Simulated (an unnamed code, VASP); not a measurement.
# InSe (In2Se2 monolayer) in two plane-wave programs, part 2 of 2

Aim: how closely do two programs agree when they are given the same cell, functional and k mesh? Of the first pair: The structure shown is the start of the unnamed-code relaxation below; VASP solves that cell, so the two are compared at the walk's first step.

VASP 6.6.1 and the unnamed code.

So far: Starting point; the unnamed code: relaxation, PBE with D3(BJ); VASP: single point, PBE with D3(BJ), start cell, pair 1.

## (3) VASP: single point, PBE with D3(BJ), start cell, pair 1 (continued)

Level of this step: PBE with D3(BJ); plane waves and PAW (Se, In_d) (VASP).

Numbers of over 12 decimals in the logs are rounded to 6 here.

OUTCAR, selected parts (step 3):

```text
ion  position               nearest neighbor table
   1  0.333  0.667  0.438-   3 2.65   3 2.65   3 2.65
   2  0.333  0.667  0.562-   4 2.65   4 2.65   4 2.65
   3  0.000  0.000  0.466-   1 2.65   1 2.65   1 2.65   4 2.84
   4  0.000  0.000  0.534-   2 2.65   2 2.65   2 2.65   3 2.84

  LATTYP: Found a hexagonal cell.
 ALAT       =     4.1340000000
 C/A-ratio  =     9.9765140300

 Subroutine GETGRP returns: Found 12 space group operations
 (whereof 12 operations were pure point group operations)

The static configuration has the point symmetry D_3h.

 Found     19 irreducible k-points:

   k-points           NKPTS =     19   k-points in BZ     NKDIM =     19   number of bands    NBANDS=     25

   dimension x,y,z NGX =    28 NGY =   28 NGZ =  270
   dimension x,y,z NGXF=    56 NGYF=   56 NGZF=  540

   ENCUT  =  400.0 eV  29.40 Ry    5.42 a.u.   6.74  6.74 67.26*2*pi/ulx,y,z

   NELECT =      38.0000    total number of electrons

 k-points in reciprocal lattice and weights: Automatic mesh
   0.00000000  0.00000000  0.00000000       0.007
   0.08333333  0.00000000  0.00000000       0.042
   0.16666667  0.00000000  0.00000000       0.042
   0.25000000  0.00000000  0.00000000       0.042
   0.33333333  0.00000000  0.00000000       0.042
   0.41666667  0.00000000  0.00000000       0.042
   0.50000000  0.00000000  0.00000000       0.021
   0.08333333  0.08333333  0.00000000       0.042
   0.16666667  0.08333333  0.00000000       0.083
[...]
0.33333333  0.25000000  0.00000000       0.083
   0.33333333  0.33333333  0.00000000       0.014

 dipolmoment           0.000000      0.000000      0.000000 electrons x Angstroem

 average (electrostatic) potential at core
       1 -61.5871       2 -61.5871       3-104.6714       4-104.6714

 E-fermi :  -3.3421

 k-point     1 :       0.0000    0.0000    0.0000
  band No.  band energies     occupation
    ...
     15      -4.9595      2.00000
     16      -4.9595      2.00000
     17      -4.8756      2.00000
     18      -4.8756      2.00000
     19      -4.0088      2.00000
     20      -2.9556      0.00088
     21      -1.6897      0.00000
     22       0.5862      0.00000
     23       0.5862      0.00000
     24       1.3801      0.00000
    ...

 k-point     2 :       0.0833    0.0000    0.0000
  band No.  band energies     occupation
    ...
     15      -5.3524      2.00000
     16      -5.2324      2.00000
     17      -5.0429      2.00000
     18      -4.9492      2.00000
     19      -3.9197      1.99998
     20      -2.5552      0.00000
     21      -1.3653      0.00000
     22       0.2551      0.00000
     23       0.6857      0.00000
     24       1.3398      0.00000
    ...

 k-point     3 :       0.1667    0.0000    0.0000
  band No.  band energies     occupation
    ...
     15      -6.0357      2.00000
     16      -5.6929      2.00000
     17      -5.2549      2.00000
     18      -5.1378      2.00000
     19      -3.8827      1.99996
     20      -1.9315      0.00000
     21      -0.9912      0.00000
     22       0.0106      0.00000
     23       0.9110      0.00000
     24       0.9891      0.00000
    ...

 Edisp (eV)   -0.85052

  Total      -0.22539    -0.22539     0.64603     0.00000     0.00000     0.00000
  in kB      -0.59160    -0.59160     1.69567     0.00000     0.00000     0.00000
  external pressure =        0.17 kB  Pullay stress =        0.00 kB

  energy-cutoff  :      400.00
  volume of cell :      610.41
      direct lattice vectors                 reciprocal lattice vectors
     4.134000000  0.000000000  0.000000000     0.241896468  0.139658992  0.000000000
    -2.067000000  3.580149000  0.000000000     0.000000000  0.279317984  0.000000000
     0.000000000  0.000000000 41.242909000     0.000000000  0.000000000  0.024246592

 POSITION                                       TOTAL-FORCE (eV/Angst)
 -----------------------------------------------------------------------------------
     -0.00000      2.38677     18.05000         0.000000     -0.000000     -0.491850
     -0.00000      2.38677     23.19291         0.000000     -0.000000      0.491850
      0.00000      0.00000     19.20145        -0.000000      0.000000      0.647633
      0.00000      0.00000     22.04145        -0.000000      0.000000     -0.647633
 -----------------------------------------------------------------------------------
    total drift:                                0.000001     -0.000001     -0.000000

  FREE ENERGIE OF THE ION-ELECTRON SYSTEM (eV)
  ---------------------------------------------------
  free  energy   TOTEN  =       -15.0048784938 eV

  energy  without entropy=      -15.0048721031  energy(sigma->0) =      -15.00487530

 vacuum level on the upper side and lower side of the slab         1.791         1.791

 total charge
# of ion       s       p       d       tot
------------------------------------------
    1        1.466   2.348   0.020   3.834
    2        1.466   2.348   0.020   3.834
    3        0.861   0.646   9.883  11.390
    4        0.861   0.646   9.883  11.390
--------------------------------------------------
tot          4.655   5.986  19.807  30.448

[... 3 further parts left out ...]
```

## (4) Differences

Known differences besides the potentials themselves: the unnamed code cuts the interaction across the vacuum, VASP repeats the sheet with a dipole correction (LDIPOL); the data sets hold 58 valence electrons in the unnamed code (on its default PAW (the set named soft_2) files) and 38 in VASP; the cutoff is 420 eV in the unnamed code and 400 eV in VASP. Total energies have different zeros and are not compared.

Forces (eV/Å; atoms numbered as in POSCAR):

```
atom       unnamed x, y, z          VASP x, y, z
 Se1  0.000, 0.000, -0.476  0.000, 0.000, -0.492
 Se2   0.000, 0.000, 0.476   0.000, 0.000, 0.492
 In3   0.000, 0.000, 0.633   0.000, 0.000, 0.648
 In4  0.000, 0.000, -0.633  0.000, 0.000, -0.648
```

The forces differ by 8.8 meV/Å r.m.s., which is 2.6 % of the r.m.s. force of 0.332 eV/Å (both taken over all components). Where the cell holds vacuum, a pressure given here is an average over it and none of the material.

## (5) the unnamed code: relaxation, PBE with D3(BJ)

This run makes the geometry at which the two programs are then compared.

The structure compared here is the end of the unnamed-code relaxation.

This is the run of step 2 again, met here at its other cell.

## (6) VASP: single point, PBE with D3(BJ), relaxed cell, pair 2

The same cell, functional, mesh and smearing now go to VASP, with its own data sets.

File INCAR:

```
SYSTEM = InSe
PREC = Accurate
ENCUT = 400
EDIFF = 1E-06
NELM = 120
ISMEAR = -1
SIGMA = 0.05
LREAL = .FALSE.
ALGO = Normal
GGA = PE
IVDW = 12
NBANDS = 25
LORBIT = 11
LWAVE = .FALSE.
LCHARG = .FALSE.
ISIF = 2
LDIPOL = .TRUE.
IDIPOL = 3
DIPOL = 0.5 0.5 0.5
LVHAR = .TRUE.
LASPH = .TRUE.
GGA_COMPAT = .FALSE.
EFERMI = MIDGAP
NELMDL = -8
KPAR = 2
```

File POSCAR:

```
InSe
1.0
    4.0268232342      0.0000000000      0.0000000000
   -2.0134116171      3.4873312174      0.0000000000
    0.0000000000      0.0000000000     41.2429094638
Se In
2 2
Direct
    0.3333333333      0.6666666667      0.4347157942
    0.3333333333      0.6666666667      0.5652842058
    1.0000000000      0.0000000000      0.4661214539
    1.0000000000      0.0000000000      0.5338785461
```

File KPOINTS:

```
Automatic mesh
0
Gamma
12 12 1
0 0 0
```

The projector-augmented-wave data sets are Se and In_d (PBE family, release 64).

The run is started by

```bash
$ mpirun -np 2 vasp_std
```

What it wrote:

```text
[... set-up lines as in an earlier step ...]
 entering main loop
       N       E                     dE             d eps       ncg     rms          rms(c)
DAV:   1     0.249911507142E+03    0.24991E+03   -0.13157E+04  1238   0.915E+02
DAV:   2     0.139100100987E+02   -0.23600E+03   -0.23206E+03  1141   0.264E+02
DAV:   3    -0.138528825086E+02   -0.27763E+02   -0.27470E+02  1234   0.107E+02
DAV:   4    -0.146490890477E+02   -0.79621E+00   -0.79476E+00  1175   0.229E+01
[...]
DAV:  23    -0.142037963631E+02   -0.32115E-05   -0.87806E-08   808   0.932E-04    0.235E-04
DAV:  24    -0.142037979421E+02   -0.15790E-05   -0.28238E-08   716   0.827E-04    0.159E-04
DAV:  25    -0.142037985145E+02   -0.57242E-06   -0.53962E-09   659   0.476E-04
   1 F= -.15089643E+02 E0= -.15089643E+02  d E =-.114095E-07
```

OUTCAR, selected parts (step 6):

```text
 Edisp (eV)   -0.88584

  Total      -0.00346    -0.00346    -0.00128     0.00000     0.00000     0.00000
  in kB      -0.00958    -0.00958    -0.00354     0.00000     0.00000     0.00000
  external pressure =       -0.01 kB  Pullay stress =        0.00 kB

 POSITION                                       TOTAL-FORCE (eV/Angst)
 -----------------------------------------------------------------------------------
     -0.00000      2.32489     17.92894         0.000000     -0.000000     -0.015472
     -0.00000      2.32489     23.31397         0.000000      0.000000      0.015472
      0.00000      0.00000     19.22420        -0.000000     -0.000000      0.015595
      0.00000      0.00000     22.01870        -0.000000     -0.000000     -0.015595
 -----------------------------------------------------------------------------------
    total drift:                                0.000001     -0.000000     -0.000000

  FREE ENERGIE OF THE ION-ELECTRON SYSTEM (eV)
  ---------------------------------------------------
  free  energy   TOTEN  =       -15.0896425681 eV

  energy  without entropy=      -15.0896425567  energy(sigma->0) =      -15.08964256

[... 1 part as in an earlier step ...]

[... 2 further parts left out ...]
[key lines of the parts left out:]
E-fermi :  -3.2207
```

## (7) Side by side

What differs besides the data sets and the points named for the pairs above, as far as they apply: the data sets hold 58 valence electrons in the unnamed code (on its default PAW (the set named soft_2) files) and 38 in VASP. Total energies have different zeros and are not compared.

The two programs side by side:

```
              quantity  unnamed  VASP  difference
gap on the k mesh (eV)   1.628  1.617      +0.011
```

The largest component of a force difference here is 15 meV/Å. A gap on the mesh is an upper bound, since the band edges may lie between its points. Where the cell holds vacuum, a pressure given here is an average over it and none of the material.

## (8) Summary of results

- r.m.s. force difference (single point, PBE with D3(BJ), start cell, pair 1): 2.6 % of the r.m.s. force
- difference in gap on the k mesh (single point, PBE with D3(BJ), relaxed cell, pair 2): 0.011 eV
- r.m.s. force difference (single point, PBE with D3(BJ), relaxed cell, pair 2): 8.8 meV/Å

In words: The r.m.s. force difference is 2.6 % of the r.m.s. force (single point, PBE with D3(BJ), start cell, pair 1), within the 3 % picked in this series as the mark of a large difference. The data sets hold unlike numbers of valence electrons (58 in the unnamed code and 38 in VASP), so part of the differences may come from the potentials. Such differences can come from data sets, numerical settings and the points named under the comparisons, not from the functional's error against experiment.

[Lines on the potential files, build, host, timing and source positions are cut from VASP's logs without a mark.]

[Logs are printed without paths, hosts, clocks, repeated set-up lines and the standing remarks that a program may print on its own settings, such as how far it seeks lower states.]

[Hosts, paths, dates, database ids (printed as entryN), source tags and the programs' standing remarks are cut or masked in the printed files.]

[VASP runs that did not converge can be left out without a line of their own.]
